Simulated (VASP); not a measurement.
```yaml
crystal:
  lattice:
    - [4.04573, 0.00000, 0.00000]
    - [0.00000, 4.04573, 0.00000]
    - [0.00000, 0.00000, 4.04573]
  atoms:
    - { symbol: Tl, position: [0.00000, 0.00000, 0.00000] }
    - { symbol: Br, position: [0.50000, 0.50000, 0.50000] }
```

Level of theory: PBE GGA, VASP's PBE PAW potentials (set 64) (plane waves; VASP 6.6.1). Run with 480 eV cut-off, 6×6×6 Γ-centred mesh, Gaussian smearing of 0.050 eV, potentials Tl_d Br.

Stress in GPa, positive for a compressed cell; the cube axes lie along x, y and z, and the ions stay on their sites.

```csv
strain,σxx,σyy,σzz
none,0.08,0.08,0.08
εyy = +2.0 %,-0.14,-0.61,-0.14
εxx = -2.0 %,0.85,0.35,0.35
"εxx = -2.0 %, εyy = -2.0 %, εzz = -2.0 %",1.52,1.52,1.52
```

Task: Fit C11 and C12 to these rows, and predict the stress for εzz = -4.0 %.

Result: Least squares on Δσ_i = −C11 ε_i − C12 (ε_j + ε_k) over all components shown gives C11 = 40 GPa and C12 = 15 GPa, and so σxx, σyy, σzz = 0.69, 0.69, 1.66 GPa. The run gave 0.65, 0.65, 1.70 GPa; the difference holds the non-linear terms and numerical noise.

Left out are shears, moved atoms, failed runs and, from the fit, strains over 2.5 %.

The compound is TlBr in the CsCl type structure.
